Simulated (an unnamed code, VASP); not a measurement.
# HfO2: VASP beside the unnamed code, part 3 of 3

Wanted: the spread between two codes on one cell, functional and k mesh. The cell is generated by rule, not measured, and may not be a known phase. The cell is taken from a series of runs on this material, whose earlier steps may have relaxed, scaled, displaced or heated it; both programs get it as it stands.

VASP 6.6.1 and the unnamed code.

So far: Set-up; VASP: zone-centre phonons, PBEsol.

The structure was built from a prototype and need not be the compound's stable phase.

**3. The unnamed code: zone-centre phonons, PBEsol**

Level of this step: the unnamed code beside VASP: Kohn-Sham DFT, plane waves, PBEsol (unnamed code).

The unnamed code runs on its default PAW (the set named soft_2) files.

The same cell, functional and mesh now go to the unnamed code, which takes its cutoff from its data sets.

input.yaml

```yaml
crystal:
  lattice:
    - [3.2190735056, 0.0, 0.0]
    - [-1.6095367528, 2.7877994325, 0.0]
    - [0.0, 0.0, 5.2193780117]
  atoms:
    - { symbol: Hf, position: [0.0, 0.0, 0.0] }
    - { symbol: O, position: [0.3333333333, 0.6666666667, 0.184901773] }
    - { symbol: O, position: [0.6666666667, 0.3333333333, 0.815098227] }
kpoints:
  mp_grid: { grid: [9, 9, 4] }
hamiltonian:
  xc: pbesol
scf:
  occupations: { method: fixed }
output:
  eigenvalues: true
phonons:
  method: dfpt
  dielectric: true
  rigid_motions: translations
  raman: true
```

Command:

```
$ dft run input.yaml --threads 4 --pin off --max-ram 7168MiB --backend cpu --events-out ev --progress --plain --runs-dir out
```

Numbers of over 12 decimals in the logs are rounded to 6 here.

The program printed:

```text
Engine: dft, aarch64-unknown-linux-gnu
Pseudopotentials: kind: paw
Pseudopotential: Hf, paw, valence charge 26, recommended cutoff 420 eV (normal), Hf.paw
Pseudopotential: O, paw, valence charge 6, recommended cutoff 420 eV (normal), O.paw
Functional definition: PBEsol
  exchange = pbesol_x
  correlation = pbesol_c
Crystal: 3 atoms, lattice volume = 46.839 Å³
Basis set: ecut = 420 eV, 941 PW (Γ), exchange–correlation on 48×48×72 points (8 copies of the dense FFT grid, shifted against one another)
Bands: 23, of which v1, the nominal top of the filled ones, is band 19 counted from 1 (18 counted from 0)
Symmetry: 12 space group operations
k-points: 95 of 324 (irreducible under 2 space group operations, time reversal used)
Non-local potential: Hf, projectors of the file, l = 0: 3, l = 1: 2, l = 2: 2, l = 3: 3
Non-local potential: O, projectors of the file, l = 0: 2, l = 1: 2, l = 2: 1
PAW form: soft (Blöchl's): semilocal exchange-correlation on the pseudo side does not see the compensation charge
PAW frozen core: Hf, regenerated for the run's functional, and the local potential with it (the file was generated under x = pbe(κ = 0.804, μ = 0.219515), c = pbe(β = 0.066725))
PAW frozen core: O, regenerated for the run's functional, and the local potential with it (the file was generated under x = pbe(κ = 0.804, μ = 0.219515), c = pbe(β = 0.066725))
PAW one-centre angular grid: Hf, 590 points (default); XC on 64 Gauss nodes
PAW one-centre angular grid: O, 110 points (default); XC on 64 Gauss nodes
Initial density: superposition of atomic densities (neutral atoms: chi_scale 0, normalization atom), corrected by the library's trained network
Initial wavefunctions: pseudopotential atomic-orbital guess
Functional: x = pbesol(κ = 0.804, μ = 0.123457), c = pbesol(β = 0.046)
SCF iter   1: F=—  HF=-16724.486785 eV  |F-HF|=—  |Δ(HF+E_count)|=         —  Δρ=1.55e-2  dr2=9.85e-2  ethr=1.77e-3  ⟨swp⟩=4.3  Hψ=7481  notcnv=0  defer=178
preconditioner: auto → Resta (q_TF=auto, 2.635 Å⁻¹)  ε∞=4.4  [insulator: Δε(μ)=4.618 eV  Ē_g=17.668 eV  n_scr=22 (ndim 8)  ℏωp=32.6 eV  f_vac=0.290  ε∞_Penn≈4.4]
SCF iter   2: F=—  HF=-16724.463315 eV  |F-HF|=—  |Δ(HF+E_count)|=   2.35e-2  Δρ=3.46e-3  dr2=3.24e-3  ethr=2.59e-4  ⟨swp⟩=2.0  Hψ=4389  notcnv=0  defer=187
SCF iter   3: F=—  HF=-16724.462750 eV  |F-HF|=—  |Δ(HF+E_count)|=   5.65e-4  Δρ=1.11e-3  dr2=5.51e-4  ethr=8.53e-6  ⟨swp⟩=2.0  Hψ=3764  notcnv=0  defer=187
SCF iter   4: F=—  HF=-16724.462854 eV  |F-HF|=—  |Δ(HF+E_count)|=   1.04e-4  Δρ=4.72e-4  dr2=9.86e-5  ethr=1.45e-6  ⟨swp⟩=2.0  Hψ=3560  notcnv=0  defer=187
SCF iter   5: F=—  HF=-16724.462839 eV  |F-HF|=—  |Δ(HF+E_count)|=   1.48e-5  Δρ=1.11e-4  dr2=5.47e-6  ethr=2.59e-7  ⟨swp⟩=2.0  Hψ=3901  notcnv=0  defer=141
SCF iter   6: F=—  HF=-16724.462844 eV  |F-HF|=—  |Δ(HF+E_count)|=   5.25e-6  Δρ=2.37e-5  dr2=3.24e-7  ethr=1.44e-8  ⟨swp⟩=2.0  Hψ=4002  notcnv=0  defer=38
SCF iter   7: F=—  HF=-16724.462842 eV  |F-HF|=—  |Δ(HF+E_count)|=   2.66e-6  Δρ=7.22e-6  dr2=3.61e-8  ethr=8.54e-10  ⟨swp⟩=2.0  Hψ=3444  notcnv=0  defer=17
SCF iter   8: F=—  HF=-16724.462842 eV  |F-HF|=—  |Δ(HF+E_count)|=   4.99e-8  Δρ=2.29e-6  dr2=4.96e-9  ethr=9.51e-11  ⟨swp⟩=2.0  Hψ=3656  notcnv=0  defer=17
SCF iter   9: F=—  HF=-16724.462842 eV  |F-HF|=—  |Δ(HF+E_count)|=   1.12e-8  Δρ=5.93e-7  dr2=1.72e-10  ethr=1.31e-11  ⟨swp⟩=2.0  Hψ=3675  notcnv=0  defer=17
SCF iter  10: F=-16724.462842 eV  HF=-16724.462842 eV  |F-HF|=2.91e-11  |Δ(HF+E_count)|=  4.44e-10  Δρ=1.93e-7  dr2=2.21e-11  ethr=1.00e-12  ⟨swp⟩=9.0  Hψ=12849  notcnv=0
SCF 1 converged in 10 iterations: F = -16724.462842 eV  dr2 = 2.21e-11
  greatest PAW one-centre occupation: 0.999 electrons in one spin orbital (limit 2), on the Hf atom at site 0 (counted from 0), in its partial waves of l = 3
NSCF: frozen V_eff on 4 k-points
DFPT response loops at Γ: preconditioner auto → none (the input reference at scf.mixing.eps_inf says where Resta's filter doesn't serve); β = 0.50; Broyden in place of MSR1
── the response to a field inside a basis, on 10×10×6 k-points: an SCF that follows is theirs, and a resumed run solves both again ──
Bands: 20, of which v1, the nominal top of the filled ones, is band 19 counted from 1 (18 counted from 0)
k-points: 165 of 600 (irreducible under 4 space group operations)
Initial density: handed on by an earlier stage of this run
Initial wavefunctions: pseudopotential atomic-orbital guess (no wavefunctions were taken with the density)
Eigensolver: Dense (165 Hₖ)
SCF iter   1: F=—  HF=-16724.467295 eV  |F-HF|=—  |Δ(HF+E_count)|=         —  Δρ=5.88e-4  dr2=2.46e-5  ethr=1.00e-1
preconditioner: auto → Resta (q_TF=auto, 2.635 Å⁻¹)  ε∞=5.1  [insulator: Δε(μ)=4.749 eV  Ē_g=16.146 eV  n_scr=22 (ndim 8)  ℏωp=32.6 eV  f_vac=0.290  ε∞_Penn≈5.1]
SCF iter   2: F=—  HF=-16724.467294 eV  |F-HF|=—  |Δ(HF+E_count)|=   9.05e-7  Δρ=2.99e-4  dr2=1.39e-5  ethr=6.48e-8
SCF iter   3: F=—  HF=-16724.467295 eV  |F-HF|=—  |Δ(HF+E_count)|=   9.83e-7  Δρ=1.48e-4  dr2=1.58e-6  ethr=3.66e-8
SCF iter   4: F=—  HF=-16724.467295 eV  |F-HF|=—  |Δ(HF+E_count)|=   6.23e-7  Δρ=7.43e-6  dr2=2.23e-8  ethr=4.15e-9
SCF iter   5: F=—  HF=-16724.467295 eV  |F-HF|=—  |Δ(HF+E_count)|=   8.64e-9  Δρ=4.82e-6  dr2=8.12e-9  ethr=5.87e-11
SCF iter   6: F=—  HF=-16724.467295 eV  |F-HF|=—  |Δ(HF+E_count)|=   4.39e-9  Δρ=1.08e-6  dr2=7.74e-10  ethr=2.14e-11
SCF iter   7: F=—  HF=-16724.467295 eV  |F-HF|=—  |Δ(HF+E_count)|=  1.46e-11  Δρ=3.21e-7  dr2=1.37e-10  ethr=2.04e-12
SCF iter   8: F=-16724.467295 eV  HF=-16724.467295 eV  |F-HF|=1.82e-11  |Δ(HF+E_count)|=  5.82e-11  Δρ=1.10e-7  dr2=1.82e-11  ethr=1.00e-12
SCF 1 converged in 8 iterations: F = -16724.467295 eV  dr2 = 1.82e-11
DFPT response loops at Γ: mixed as the last ones told, above
DFPT response loops at Γ: mixed as the last ones told, above
DFPT response loops at Γ: mixed as the last ones told, above
SCF converged after 10 iterations
Free energy (F): -16724.462842 eV
Harris-Foulkes:  -16724.462842 eV  (|F-HF|=2.91e-11)
Internal energy: -16724.462842 eV  (E = F + TS)
E sigma→0 (E₀):  -16724.462842 eV
Fermi energy:    7.933723 eV
--- Per-component energies (eV) ---
  E_band       = -214.531742
  E_kinetic    = 770.544776
  E_local      = -8788.882840  (includes V_loc(G=0)·N_el)
  E_nonlocal   = -1140.485766
  E_hartree    = 4023.494068
  E_xc         = -442.824017
  E_vxc        = -452.146466  (∫ρ·V_xc dr)
  E_paw        = -7111.815752  (= ΣΔE_a)
  E_vpaw       = 1349.445785  (= ΣTr[D̂ρ^β])
  E_aug_tail   = 0.004915  (compensation charges beyond the density's cutoff)
  E_ewald      = -4035.819893
  E_core_change = 1.321667  (= ΣΔE_core)
  E_smearing   = -0.000000  (= −TS)
  E_closure    = 0.000000  (closes the sum)
  Σ components = -16724.462842   (vs F -16724.462842, Δ=0.00e0)
--- Band table (eV; the first three rows and the last of 95) ---
  k-point 0: bands = [... 15 lower, 4.3700, 7.6144, 7.7312, 7.7312, 13.0966, 13.0966, 13.2059, 15.7550]
  k-point 1: bands = [... 15 lower, 4.5515, 7.3014, 7.7230, 7.7230, 13.0844, 13.0844, 13.5833, 15.8298]
  k-point 2: bands = [... 15 lower, 4.7723, 6.9599, 7.7146, 7.7146, 13.0723, 13.0723, 14.0235, 15.9968]
  k-point 94: bands = [... 15 lower, 5.4421, 6.4490, 6.7286, 7.7866, 13.5522, 13.7965, 14.7790, 16.7440]
--- Phonons (Γ-DFPT): 4 representative perturbations + reference, on 95 of 324 k-points (Σ response iterations 16) ---
  k mesh reduced under 2 symmetry operations, with k and −k counted as one. Each operation leaves every solved perturbation unchanged. A smaller set is not considered because the run solves the response to a homogeneous field
  ASR residual: 8.139e-5 → 0.000e0 eV/Å²; symmetrization residual: 1.796e-5 eV/Å²
  ASR residual per site (eV/Å²): 4.36e-5 8.14e-5 8.14e-5
  Γ frequencies (cm⁻¹): 0.00 0.00 0.00 276.20 276.20 458.74 521.49 521.49 548.80
  ε∞ (high-frequency dielectric tensor):
        4.409219     0.000000     0.000000
        0.000000     4.409219    -0.000000
        0.000000    -0.000000     2.298077
  ε⁰ (static dielectric tensor: ions relaxed, cell fixed):
       23.482043     0.000000     0.000000
        0.000000    23.482043    -0.000000
        0.000000    -0.000000     3.086175
  ε⁰ − ε∞ (ionic part):
       19.072824     0.000000     0.000000
        0.000000    19.072824    -0.000000
        0.000000    -0.000000     0.788098
  softest optical mode at Γ: 276.20 cm⁻¹; the repairs (sum rule, projections) moved no ω² at Γ by more than (2.03 cm⁻¹)²
  Born effective charges Z* (e; rows j = field, columns β = displacement):
    site 0:
         6.13019    0.00000    0.00000
         0.00000    6.13019    0.00000
         0.00000    0.00000    2.06969
    site 1:
        -3.06509    0.00000    0.00000
         0.00000   -3.06509   -0.00000
         0.00000   -0.00000   -1.03484
    site 2:
        -3.06509    0.00000   -0.00000
         0.00000   -3.06509   -0.00000
         0.00000   -0.00000   -1.03484
  Z* charge neutrality: 8.997e-5 e pre-enforcement
  k-mesh period / interband length: 29.0 Å / 1.38 Å = 20.99 at k = (0.0000, 0.0000, 0.0000), direct gap 5.365 eV — 14 or more, which is no proof of convergence
  Raman tensors (in the event stream and the table raman_tensors.tsv): an entry may err by 9.2e-3 Å², one of the second-order susceptibility by 7.5e-21 pm/V (basis, points and sum rule); their sum over the sites missed zero by 4.441e-16 Å² ahead of its enforcement
  optical modes at Γ without the LO–TO term, one row a degenerate level:
      ω (cm⁻¹)  modes    IR ((D/Å)²/amu)  static Raman (Å⁴/amu)  depolarisation
        276.20      2            63.9045                 0.0000               —
        458.74      1             3.6422                 0.0000               —
        521.49      2             0.0000                47.0457           0.750
        548.80      1             0.0000                28.5721           0.001
  optical modes at Γ + LO–TO along q̂ = [1.0000, 0.0000, 0.0000]:
      ω (cm⁻¹)  modes    IR ((D/Å)²/amu)  static Raman (Å⁴/amu)  depolarisation
        276.20      1            31.9523                 0.0000               —
        458.74      1             3.6422                 0.0000               —
        521.49      2             0.0000                47.0457           0.750
        548.80      1             0.0000                28.5721           0.001
        637.39      1            31.9523                 0.0000               —
  optical modes at Γ + LO–TO along q̂ = [0.0000, 1.0000, 0.0000]:
      ω (cm⁻¹)  modes    IR ((D/Å)²/amu)  static Raman (Å⁴/amu)  depolarisation
        276.20      1            31.9523                 0.0000               —
        458.74      1             3.6422                 0.0000               —
        521.49      2             0.0000                47.0457           0.750
        548.80      1             0.0000                28.5721           0.001
        637.39      1            31.9523                 0.0000               —
  optical modes at Γ + LO–TO along q̂ = [0.0000, 0.0000, 1.0000]:
      ω (cm⁻¹)  modes    IR ((D/Å)²/amu)  static Raman (Å⁴/amu)  depolarisation
        276.20      2            63.9045                 0.0000               —
        521.49      2             0.0000                47.0457           0.750
        531.61      1             3.6422                 0.0000               —
        548.80      1             0.0000                28.5721           0.001
```

Wall time 4.6 min (4 threads of Arm Neoverse V2, shared host).

The column dr2 measures how far the density is from self-consistency, as an energy; F and HF (Harris–Foulkes) agree once it is small.

**4. Side by side**

Known differences besides the potentials themselves: fixed occupations in the unnamed code, narrow Gaussian smearing in VASP; VASP's response is taken on the typed mesh, the unnamed code refines its own for the field response alone; the data sets hold 38 valence electrons in the unnamed code (on its default PAW (the set named soft_2) files) and 22 in VASP; the cutoff is 420 eV in the unnamed code and 600 eV in VASP; the unnamed code makes its cores anew for this functional, VASP keeps those of its PBE data sets. Total energies have different zeros and are not compared.

Compared:

| quantity | unnamed code | VASP | difference |
| --- | --- | --- | --- |
| ε∞ xx | 4.41 | 4.35 | +1.34 % |
| ε∞ yy | 4.41 | 4.35 | +1.34 % |
| ε∞ zz | 2.30 | 2.29 | +0.44 % |
| Born charge of Hf1 (mean of the diagonal) (e) | 4.78 | 4.74 | +0.03 |
| Born charge of O2 (mean of the diagonal) (e) | -2.39 | -2.37 | -0.02 |
| optical mode 1 to 2 (cm⁻¹) | 276.2 | 277.7 | -0.54 % |
| optical mode 3 (cm⁻¹) | 458.7 | 461.1 | -0.51 % |
| optical mode 4 to 5 (cm⁻¹) | 521.5 | 519.6 | +0.37 % |
| optical mode 6 (cm⁻¹) | 548.8 | 548.6 | +0.04 % |

Modes are paired by rising frequency, not by their patterns, so a pair may set unlike modes beside each other; they are those without the splitting of longitudinal modes.

**5. Outcome**

```yaml
r_m_s_difference_of_the_optical_zone_centre_modes_each_program_s_sorted_by_frequency_zone_centre_phonons_pbesol: 1.7 cm⁻¹
difference_in_eps_infinity_xx_zone_centre_phonons_pbesol: +1.3 %
```

What this shows: The r.m.s. difference of the optical zone-centre modes, each program's sorted by frequency is 1.7 cm⁻¹ (zone-centre phonons, PBEsol). The data sets hold unlike numbers of valence electrons (38 in the unnamed code and 22 in VASP), so part of the differences may come from the potentials. Among the rows given in per cent, the largest difference of the zone-centre phonons, PBEsol pair is in ε∞ xx, +1.3 %. Such differences can come from data sets, numerical settings and the points named under the comparisons, not from the functional's error against experiment.

[Lines on the potential files, build, host, timing and source positions are cut from VASP's logs without a mark.]

[Logs are printed without paths, hosts, clocks, repeated set-up lines and the standing remarks that a program may print on its own settings, such as how far it seeks lower states.]

[Hosts, paths, dates, database ids (printed as entryN), source tags and the programs' standing remarks are cut or masked in the printed files.]

[VASP runs that did not converge can be left out without a line of their own.]
